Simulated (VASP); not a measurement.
Calculation: PBE GGA, VASP's PBE PAW potentials (set 64) (plane waves; VASP 6.6.1).

A VASP calculation is set up with these files.

INCAR:
```
! general
SYSTEM   =  WC
PREC     =  Accurate
ENCUT    =  400
LREAL    =  .FALSE.   ! projection in real space or not
LASPH    =  .TRUE.

! electronic loop
EDIFF    =  1E-6   ! SCF stop (eV)
NELM     =  100
ALGO     =  Normal   ! blocked Davidson
LMAXMIX  =  6   ! l cut-off of mixed one-centre charges

! smearing
ISMEAR   =  -1   ! Fermi-Dirac
SIGMA    =  0.1

! functional
GGA      =  PE

! ions
ISIF     =  2   ! forces and stress, cell fixed

! output
LWAVE    =  .FALSE.
LCHARG   =  .FALSE.
```

KPOINTS:
```
Automatic mesh
0
Gamma
9 9 8
0 0 0
```

File POSCAR:
```
WC
1
    2.8442590000     0.0000000000     0.0000000000
   -1.4221290000     2.4632000000     0.0000000000
    0.0000000000     0.0000000000     2.7690220000
W C
1 1
Direct
  0.0000000000   0.0000000000   0.0000000000
  0.6666670000   0.3333330000   0.5000000000
```

POTCAR, in this order: W_sv C (PBE.64 set). Program: vasp_std.

Output

OUTCAR:
```
 ion  position               nearest neighbor table
   1  0.000  0.000  0.000-   2 2.15   2 2.15   2 2.15   2 2.15   2 2.15   2 2.15
   2  0.667  0.333  0.500-   1 2.15   1 2.15   1 2.15   1 2.15   1 2.15   1 2.15
  LATTYP: Found a hexagonal cell.
 ALAT       =     2.8442590000
 C/A-ratio  =     0.9735477676
 Subroutine PRICEL returns:
 Original cell was already a primitive cell.
 Subroutine GETGRP returns: Found 12 space group operations
The static configuration has the point symmetry D_3h.
The dynamic configuration has the point symmetry D_3h.
 Subroutine INISYM returns: Found 12 space group operations
 Subroutine IBZKPT returns following result:
 Found     60 irreducible k-points:

 Following reciprocal coordinates:
            Coordinates               Weight
  0.000000  0.000000  0.000000      1.000000
  0.111111 -0.000000  0.000000      6.000000
  0.222222 -0.000000  0.000000      6.000000
  0.333333 -0.000000  0.000000      6.000000
  0.444444 -0.000000  0.000000      6.000000
  0.111111  0.111111  0.000000      6.000000
  0.222222  0.111111  0.000000     12.000000
  0.333333  0.111111  0.000000     12.000000
  0.444444  0.111111  0.000000      6.000000
  0.222222  0.222222  0.000000      6.000000
  0.333333  0.222222  0.000000     12.000000
  0.333333  0.333333  0.000000      2.000000
  0.000000  0.000000  0.125000      2.000000
  0.111111 -0.000000  0.125000     12.000000
  0.222222 -0.000000  0.125000     12.000000
  0.333333 -0.000000  0.125000     12.000000
  0.444444 -0.000000  0.125000     12.000000
  0.111111  0.111111  0.125000     12.000000
  0.222222  0.111111  0.125000     24.000000
  0.333333  0.111111  0.125000     24.000000
  0.444444  0.111111  0.125000     12.000000
  0.222222  0.222222  0.125000     12.000000
  0.333333  0.222222  0.125000     24.000000
  0.333333  0.333333  0.125000      4.000000
  0.000000  0.000000  0.250000      2.000000
  0.111111 -0.000000  0.250000     12.000000
  0.222222 -0.000000  0.250000     12.000000
  0.333333 -0.000000  0.250000     12.000000
  0.444444 -0.000000  0.250000     12.000000
  0.111111  0.111111  0.250000     12.000000
  0.222222  0.111111  0.250000     24.000000
  0.333333  0.111111  0.250000     24.000000
  0.444444  0.111111  0.250000     12.000000
  0.222222  0.222222  0.250000     12.000000
  0.333333  0.222222  0.250000     24.000000
  0.333333  0.333333  0.250000      4.000000
  0.000000  0.000000  0.375000      2.000000
  0.111111 -0.000000  0.375000     12.000000
  0.222222 -0.000000  0.375000     12.000000
  0.333333 -0.000000  0.375000     12.000000
   k-points           NKPTS =     60   k-points in BZ     NKDIM =     60   number of bands    NBANDS=     13
   number of dos      NEDOS =    301   number of ions     NIONS =      2
   total plane-waves  NPLWV =   7200
   dimension x,y,z NGX =    20 NGY =   20 NGZ =   18
   dimension x,y,z NGXF=    40 NGYF=   40 NGZF=   36
   ions per type =               1   1
   PREC   = accura    normal or accurate (medium, high low for compatibility)
   ISTART =      0    job   : 0-new  1-cont  2-samecut
   ICHARG =      2    charge: 1-file 2-atom 10-const
   ISPIN  =      1    spin polarized calculation?
   LNONCOLLINEAR =      F non collinear calculations
   LSORBIT =      F    spin-orbit coupling
   INIWAV =      1    electr: 0-lowe 1-rand  2-diag
   ENCUT  =  400.0 eV  29.40 Ry    5.42 a.u.   4.64  4.64  4.52*2*pi/ulx,y,z
   NELM   =    100;   NELMIN=  2; NELMDL= -5     # of ELM steps
   EDIFF  = 0.1E-05   stopping-criterion for ELM
   LREAL  =      F    real-space projection
   NLSPLINE    = F    spline interpolate recip. space projectors
...
```

OSZICAR:
```
       N       E                     dE             d eps       ncg     rms          rms(c)
DAV:   1     0.963497838529E+02    0.96350E+02   -0.85269E+03  1568   0.131E+03
DAV:   2    -0.220495173889E+02   -0.11840E+03   -0.11539E+03  1810   0.345E+02
DAV:   3    -0.252734982010E+02   -0.32240E+01   -0.31991E+01  1850   0.548E+01
DAV:   4    -0.253010659048E+02   -0.27568E-01   -0.27559E-01  1750   0.522E+00
DAV:   5    -0.253012710576E+02   -0.20515E-03   -0.20515E-03  1810   0.458E-01    0.373E+01
DAV:   6    -0.223308918249E+02    0.29704E+01   -0.86868E+00  1765   0.313E+01    0.110E+01
DAV:   7    -0.222914306390E+02    0.39461E-01   -0.35502E-01  1615   0.520E+00    0.707E+00
DAV:   8    -0.222672494547E+02    0.24181E-01   -0.44748E-02  1740   0.192E+00    0.932E-01
DAV:   9    -0.222662024017E+02    0.10471E-02   -0.34053E-03  1650   0.408E-01    0.120E-01
DAV:  10    -0.222661851075E+02    0.17294E-04   -0.19662E-04  1725   0.188E-01    0.731E-02
DAV:  11    -0.222661817580E+02    0.33495E-05   -0.18632E-05  1740   0.390E-02    0.824E-03
DAV:  12    -0.222661805717E+02    0.11863E-05   -0.31897E-06  1600   0.180E-02    0.325E-03
DAV:  13    -0.222661806223E+02   -0.50581E-07   -0.73831E-08   800   0.312E-03
   1 F= -.22266181E+02 E0= -.22261081E+02  d E =-.102002E-01
```

OUTCAR:
```
------------------------ aborting loop because EDIFF is reached ----------------------------------------
  FORCE on cell =-STRESS in cart. coord.  units (eV):
  Direction    XX          YY          ZZ          XY          YZ          ZX
  --------------------------------------------------------------------------------------
  Total        4.3547196      4.3547176      5.0596237      0.0000009     -0.0000000      0.0000000
  in kB      359.6462624    359.6461021    417.8626752      0.0000730     -0.0000000      0.0000000
  external PRESSURE =     379.0516799 kB  Pullay stress =       0.0000000 kB
  volume of cell :       19.40
      direct lattice vectors                 reciprocal lattice vectors
     2.844259000  0.000000000  0.000000000     0.351585422  0.202987912  0.000000000
    -1.422129000  2.463200000  0.000000000     0.000000000  0.405975966  0.000000000
     0.000000000  0.000000000  2.769022000     0.000000000  0.000000000  0.361138337
 POSITION                                       TOTAL-FORCE (eV/Angst)
 -----------------------------------------------------------------------------------
      0.00000      0.00000      0.00000        -0.000000      0.000000      0.000000
      1.42213      0.82107      1.38451         0.000000      0.000000      0.000000
 -----------------------------------------------------------------------------------
    total drift:                               -0.000325      0.000184     -0.000000
  FREE ENERGIE OF THE ION-ELECTRON SYSTEM (eV)
  ---------------------------------------------------
  free  energy   TOTEN  =       -22.2661806223 eV

  energy  without entropy=      -22.2559804076  energy(sigma->0) =      -22.26108051
```
(Selected blocks of OUTCAR.)

At this cut-off the stress carries a Pulay error, which pulls relaxed volumes low.

The structure comes from a computed database's WC entry; how it stands against other phases isn't given here. The cell was scaled to a smaller volume and not relaxed, so it is strongly compressed, at a pressure of about 38 GPa.
